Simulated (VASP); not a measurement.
# TaSeS in VASP: a series of runs

The runs below take TaSeS through single point, with PBE+D3(BJ).

All numbers are computed with VASP 6.6.1; they aren't measurements. Logs are shortened: lines on timing, memory, paths and dates and some standing lists are left out, and cuts for length are marked.

### Step 1. The structure

The cell holds a slab with vacuum, 3 atoms: a = 3.375 Å, b = 3.375 Å, c = 32.000 Å, α = 90.00°, β = 90.00°, γ = 120.00°.

The cell was built by a generator and needn't be a form met in nature.

### Step 2. Single point, PBE+D3(BJ)

INCAR

```
SYSTEM = TaSeS
PREC = Accurate
ENCUT = 520
EDIFF = 1E-6
ISMEAR = 0
SIGMA = 0.1
LREAL = .False.
LASPH = .True.
NELM = 80
ALGO = Fast
ISIF = 2
LWAVE = .False.
LCHARG = .False.
LDIPOL = .True.
IDIPOL = 3
DIPOL = 0.5 0.5 0.500
GGA = PE
IVDW = 12
NBANDS = 18
```

KPOINTS

```
Automatic mesh
0
Gamma
  15 15 1
  0 0 0
```

POSCAR

```
TaSeS
1.0
    3.3748481083      0.0000000000      0.0000000000
   -1.6874240542      2.9227041957      0.0000000000
    0.0000000000      0.0000000000     32.0000000000
Ta S Se
1 1 1
Direct
    0.0000000000      0.0000000000      0.5022440481
    0.3333333333      0.6666666667      0.5495197522
    0.3333333333      0.6666666667      0.4482361998
```

Potentials or basis: VASP PAW PBE potentials, release 64 (Ta_pv, S, Se).

On the command line:

```
> cat potpaw_PBE.64/Ta_pv/POTCAR potpaw_PBE.64/S/POTCAR potpaw_PBE.64/Se/POTCAR > POTCAR
> mpirun -np 1 vasp_std > vasp.out
```

OUTCAR:

```text
SYSTEM = TaSeS
   PREC = Accurate
   ENCUT = 520
   EDIFF = 1E-6
   ISMEAR = 0
   LREAL = .False.
   LASPH = .True.
   NELM = 80
   ISIF = 2
   GGA = PE
   IVDW = 12
 IVDW          = 12

 ion  position               nearest neighbor table
   1  0.000  0.000  0.502-   2 2.47   2 2.47   2 2.47   3 2.60   3 2.60   3 2.60
   2  0.333  0.667  0.550-   1 2.47   1 2.47   1 2.47
   3  0.333  0.667  0.448-   1 2.60   1 2.60   1 2.60

  LATTYP: Found a hexagonal cell.
 ALAT       =     3.3748481083
 C/A-ratio  =     9.4819082143

  Lattice vectors:

 A1 = (   3.3748481083,   0.0000000000,   0.0000000000)
 A2 = (  -1.6874240542,   2.9227041957,   0.0000000000)
 A3 = (   0.0000000000,   0.0000000000,  32.0000000000)

Analysis of symmetry for initial positions (statically):
=====================================================================
 Subroutine PRICEL returns:
 Original cell was already a primitive cell.

 Routine SETGRP: Setting up the symmetry group for a
 hexagonal supercell.

 Subroutine GETGRP returns: Found  6 space group operations
 (whereof  6 operations were pure point group operations)
 out of a pool of 24 trial point group operations.

The static configuration has the point symmetry C_3v.

Analysis of symmetry for dynamics (positions and initial velocities):
=====================================================================
 Subroutine PRICEL returns:
 Original cell was already a primitive cell.

 Routine SETGRP: Setting up the symmetry group for a
 hexagonal supercell.

 Subroutine GETGRP returns: Found  6 space group operations
 (whereof  6 operations were pure point group operations)
 out of a pool of 24 trial point group operations.

The dynamic configuration has the point symmetry C_3v.

 Subroutine INISYM returns: Found  6 space group operations
 (whereof  6 operations are pure point group operations),
 and found     1 'primitive' translations

----------------------------------------------------------------------------------------

                                     Primitive cell

  volume of cell :     315.6378

  direct lattice vectors                    reciprocal lattice vectors
     3.374848108  0.000000000  0.000000000     0.296309632  0.171074446  0.000000000
    -1.687424054  2.922704196  0.000000000     0.000000000  0.342148891  0.000000000
     0.000000000  0.000000000 32.000000000     0.000000000  0.000000000  0.031250000

  length of vectors
     3.374848108  3.374848108 32.000000000     0.342148891  0.342148891  0.031250000

  position of ions in fractional coordinates (direct lattice)
     0.000000000  0.000000000  0.502244048
     0.333333333  0.666666667  0.549519752
     0.333333333  0.666666667  0.448236200

  ion indices of the primitive-cell ions
   primitive index   ion index
                 1           1
                 2           2
                 3           3

----------------------------------------------------------------------------------------

 KPOINTS: Automatic mesh

Automatic generation of k-mesh.
 Grid dimensions read from file:
 generate k-points for:   15   15    1

 Generating k-lattice:

  Cartesian coordinates                     Fractional coordinates (reciprocal lattice)
     0.019753975  0.011404963  0.000000000     0.066666667 -0.000000000  0.000000000
     0.000000000  0.022809926  0.000000000     0.000000000  0.066666667  0.000000000
     0.000000000  0.000000000  0.031250000     0.000000000  0.000000000  1.000000000

  Length of vectors
     0.022809926  0.022809926  0.031250000

  Shift w.r.t. Gamma in fractional coordinates (k-lattice)
     0.000000000  0.000000000  0.000000000

 Subroutine IBZKPT returns following result:
 ===========================================

 Found     27 irreducible k-points:

 Following reciprocal coordinates:
            Coordinates               Weight
  0.000000  0.000000  0.000000      1.000000
  0.066667 -0.000000  0.000000      6.000000
  0.133333  0.000000  0.000000      6.000000
  0.200000 -0.000000  0.000000      6.000000
  0.266667  0.000000  0.000000      6.000000
  0.333333  0.000000  0.000000      6.000000
[... 16 lines left out ...]
  0.333333  0.200000  0.000000     12.000000
  0.400000  0.200000  0.000000      6.000000
 [... further k-points ...]
   k-points           NKPTS =     27   k-points in BZ     NKDIM =     27   number of bands    NBANDS=     18
   number of dos      NEDOS =    301   number of ions     NIONS =      3
   total plane-waves  NPLWV = 188160
   dimension x,y,z NGX =    28 NGY =   28 NGZ =  240
   dimension x,y,z NGXF=    56 NGYF=   56 NGZF=  480
   ions per type =               1   1   1
   NGX,Y,Z   is equivalent  to a cutoff of  13.79, 13.79, 12.47 a.u.
   NGXF,Y,Z  is equivalent  to a cutoff of  27.59, 27.59, 24.94 a.u.
 SYSTEM =  TaSeS
   PREC   = accura    normal or accurate (medium, high low for compatibility)
   ISTART =      0    job   : 0-new  1-cont  2-samecut
   ICHARG =      2    charge: 1-file 2-atom 10-const
   ISPIN  =      1    spin polarized calculation?
   LNONCOLLINEAR =      F non collinear calculations
   LSORBIT =      F    spin-orbit coupling
   LASPH  =      T    aspherical Exc in radial PAW
   ENCUT  =  520.0 eV  38.22 Ry    6.18 a.u.   6.27  6.27 59.50*2*pi/ulx,y,z
   NELM   =     80;   NELMIN=  2; NELMDL= -5     # of ELM steps
   EDIFF  = 0.1E-05   stopping-criterion for ELM
   LREAL  =      F    real-space projection
   EDIFFG = 0.1E-04   stopping-criterion for IOM
   NSW    =      0    number of steps for IOM
   IBRION =     -1    ionic relax: 0-MD 1-quasi-New 2-CG
   NFREE  =      0    steps in history (QN), initial steepest desc. (CG)
   ISIF   =      2    stress and relaxation
   ISYM   =      2    0-nonsym 1-usesym 2-fastsym
   POTIM  = 0.5000    time-step for ionic-motion
   TEBEG  =    0.0;   TEEND  =   0.0 temperature during run
   PSTRESS=    0.0 pullay stress
   NELECT =      23.0000    total number of electrons
   NUPDOWN=      -1.0000    fix difference up-down
   EMIN   =  10.00;   EMAX   =-10.00  energy-range for DOS
   EFERMI =   0.00;   METHOD = LEGACY
   ISMEAR =     0;   SIGMA  =   0.10  broadening in eV -4-tet -1-fermi 0-gaus
   EFERMI_NEDOS =   21; number of points for ismear=-14 and -15
   IALGO  =     68    algorithm
   IMIX   =      4    mixing-type and parameters
     AMIX     =   0.40;   BMIX     =  1.00
     AMIX_MAG =   1.60;   BMIX_MAG =  1.00
  volume/ion in A,a.u.               =     105.21       710.01
  Fermi-wavevector in a.u.,A,eV,Ry     =   0.683787  1.292171  6.361611  0.467565
  Thomas-Fermi vector in A             =   1.763252
   LORBIT       =      0    0 simple, 1 ext, 2 COOP (PROOUT), +10 PAW based schemes
   GGA     = PE    functional components
   LHFCALC =     F    Hartree Fock is set to
   AEXX    =    0.0000 exact exchange contribution
   IVDW    =    12    specifies the selected vdW correction
   LEPSILON=     F    determine dielectric tensor
   LRPA    =     F    only Hartree local field effects (RPA)
 non-spin polarized calculation
 RMM-DIIS sequential band-by-band and
 Gauss-broadening in eV      SIGMA  =   0.10
  energy-cutoff  :      520.00
  volume of cell :      315.64
 maximum number of plane-waves:      8539
 NGX is ok and might be reduce to    28
   NGX = 13   NGY = 13   NGZ =119

 number of electron      22.9999997 magnetization

 dipolmoment           0.000000      0.000000      0.012862 electrons x Angstroem

 Free energy of the ion-electron system (eV)
  ---------------------------------------------------
  ext. energy  EPLUGINS =         0.00000000
  ---------------------------------------------------
  free energy    TOTEN  =       -22.23031296 eV

  energy without entropy =      -22.21716806  energy(sigma->0) =      -22.22374051

 E-fermi :  -3.6134     XC(G=0):  -2.3808

 val. band max:       -3.6727841944   @ k =   0.3333   0.1333   0.0000
 cond. band min:      -3.6076825497   @ k =   0.2667   0.2000   0.0000
 fundamental gap:      0.0651016447
 Fermi energy:        -3.6133731098

 k-point     1 :       0.0000    0.0000    0.0000
  band No.  band energies     occupation
      1     -38.1914      2.00000
      2     -38.0924      2.00000
      3     -38.0924      2.00000
      4     -17.7322      2.00000
      5     -16.3590      2.00000
      6      -9.2107      2.00000
[... 10 lines left out ...]
     17       0.7634      0.00000
     18       1.6572      0.00000

 k-point     2 :       0.0667   -0.0000    0.0000
  band No.  band energies     occupation
      1     -38.1892      2.00000
      2     -38.1039      2.00000
      3     -38.0950      2.00000
      4     -17.6715      2.00000
      5     -16.3361      2.00000
      6      -9.1342      2.00000
[... 10 lines left out ...]
     17       1.0582      0.00000
     18       1.7290      0.00000

 k-point     3 :       0.1333    0.0000    0.0000
  band No.  band energies     occupation
      1     -38.1830      2.00000
      2     -38.1362      2.00000
      3     -38.1025      2.00000
      4     -17.4955      2.00000
      5     -16.2698      2.00000
      6      -8.9160      2.00000
[... 10 lines left out ...]
     17       1.5780      0.00000
     18       2.0266      0.00000

 k-point     4 :       0.2000   -0.0000    0.0000
  band No.  band energies     occupation
      1     -38.1839      2.00000
      2     -38.1735      2.00000
      3     -38.1135      2.00000
      4     -17.2231      2.00000
      5     -16.1678      2.00000
      6      -8.6007      2.00000
[... 10 lines left out ...]
     17       2.0335      0.00000
     18       2.4204      0.00000

 k-point     5 :       0.2667    0.0000    0.0000
  band No.  band energies     occupation
      1     -38.2375      2.00000
      2     -38.1632      2.00000
      3     -38.1260      2.00000
      4     -16.8870      2.00000
      5     -16.0432      2.00000
      6      -8.3731      2.00000
[... 10 lines left out ...]
     17       2.4768      0.00000
     18       2.8894      0.00000

 k-point     6 :       0.3333    0.0000    0.0000
  band No.  band energies     occupation
      1     -38.2883      2.00000
      2     -38.1531      2.00000
      3     -38.1380      2.00000
      4     -16.5362      2.00000
      5     -15.9142      2.00000
      6      -8.6775      2.00000
[... 10 lines left out ...]
     17       2.6990      0.00000
     18       3.4012      0.00000

 k-point     7 :       0.4000   -0.0000    0.0000
  band No.  band energies     occupation
      1     -38.3277      2.00000
      2     -38.1474      2.00000
      3     -38.1452      2.00000
      4     -16.2375      2.00000
      5     -15.8030      2.00000
      6      -9.0826      2.00000
[... 10 lines left out ...]
     17       2.1280      0.00000
     18       3.7338      0.00000

 k-point     8 :       0.4667   -0.0000    0.0000
  band No.  band energies     occupation
      1     -38.3491      2.00000
      2     -38.1525      2.00000
      3     -38.1409      2.00000
      4     -16.0649      2.00000
      5     -15.7346      2.00000
      6      -9.3242      2.00000
[... 10 lines left out ...]
     17       1.5663      0.00000
     18       3.8613      0.00000
[... 229 lines left out ...]
     17       2.5937      0.00000
     18       3.8974      0.00000

 k-point    20 :       0.4000    0.1333    0.0000
  band No.  band energies     occupation
      1     -38.3360      2.00000
      2     -38.1791      2.00000
      3     -38.1388      2.00000
      4     -15.9933      2.00000
      5     -15.6935      2.00000
      6      -9.0891      2.00000
[... 10 lines left out ...]
     17       2.0715      0.00000
     18       4.3527      0.00000

 k-point    21 :       0.2000    0.2000    0.0000
  band No.  band energies     occupation
      1     -38.2775      2.00000
      2     -38.1645      2.00000
      3     -38.1507      2.00000
      4     -16.4532      2.00000
      5     -15.8768      2.00000
      6      -8.3942      2.00000
[... 10 lines left out ...]
     17       3.2950      0.00000
     18       3.6613      0.00000

 k-point    22 :       0.2667    0.2000    0.0000
  band No.  band energies     occupation
      1     -38.3018      2.00000
      2     -38.1866      2.00000
      3     -38.1432      2.00000
      4     -16.1733      2.00000
      5     -15.7652      2.00000
      6      -8.6299      2.00000
[... 10 lines left out ...]
     17       3.1536      0.00000
     18       3.9902      0.00000

 k-point    23 :       0.3333    0.2000    0.0000
  band No.  band energies     occupation
      1     -38.3171      2.00000
      2     -38.2026      2.00000
      3     -38.1381      2.00000
      4     -15.9758      2.00000
      5     -15.6781      2.00000
      6      -8.7850      2.00000
[... 10 lines left out ...]
     17       2.6286      0.00000
     18       4.3330      0.00000

 k-point    24 :       0.4000    0.2000    0.0000
  band No.  band energies     occupation
      1     -38.3222      2.00000
      2     -38.2085      2.00000
      3     -38.1364      2.00000
      4     -15.9060      2.00000
      5     -15.6430      2.00000
      6      -8.8382      2.00000
[... 10 lines left out ...]
     17       2.3621      0.00000
     18       4.4432      0.00000

 [... further k-points ...]

------------------------ aborting loop because EDIFF is reached ----------------------------------------

 vacuum level on the upper side and lower side of the slab       (xc-potential included)         0.108        -0.124

 Edisp (eV)   -0.90496

 E8    (eV) :    -0.4243

  FORCE on cell =-STRESS in cart. coord.  units (eV):
  Direction    XX          YY          ZZ          XY          YZ          ZX
  --------------------------------------------------------------------------------------
  -------------------------------------------------------------------------------------
  Total       0.03855     0.03855     0.06096    -0.00000     0.00000    -0.00000
  in kB       0.19568     0.19568     0.30942    -0.00000     0.00000    -0.00000
  external pressure =        0.23 kB  Pullay stress =        0.00 kB

 VOLUME and BASIS-vectors are now :
 -----------------------------------------------------------------------------
  energy-cutoff  :      520.00
  volume of cell :      315.64
      direct lattice vectors                 reciprocal lattice vectors
     3.374848108  0.000000000  0.000000000     0.296309632  0.171074446  0.000000000
    -1.687424054  2.922704196  0.000000000     0.000000000  0.342148891  0.000000000
     0.000000000  0.000000000 32.000000000     0.000000000  0.000000000  0.031250000

 POSITION                                       TOTAL-FORCE (eV/Angst)
 -----------------------------------------------------------------------------------
      0.00000      0.00000     16.07181        -0.000000      0.000000      0.025421
     -0.00000      1.94847     17.58463         0.000000      0.000000      0.010338
     -0.00000      1.94847     14.34356        -0.000000     -0.000000     -0.035759
 -----------------------------------------------------------------------------------
    total drift:                                0.000000     -0.000000      0.000196

  FREE ENERGIE OF THE ION-ELECTRON SYSTEM (eV)
  ---------------------------------------------------
  free  energy   TOTEN  =       -23.1352686630 eV

  energy  without entropy=      -23.1221237661  energy(sigma->0) =      -23.12869621

 vacuum level on the upper side and lower side of the slab         2.064         1.828
```

Run time: 5 min. Hardware: 1 thread of Intel Xeon Platinum 8488C (Sapphire Rapids), shared host; peak memory 0.57 GiB.

Results:

* Free energy: -23.1353 eV
* Largest force: 0.036 eV/Å
* Band gap on the k mesh: none (metal or under the smearing width)
* Dispersion energy per atom: -0.302 eV

Forces in eV/Å, atoms in the order of the input:
```
Ta   0.000  0.000  0.025
S    0.000  0.000  0.010
Se   0.000  0.000 -0.036
```

[end of part 1 of 2]
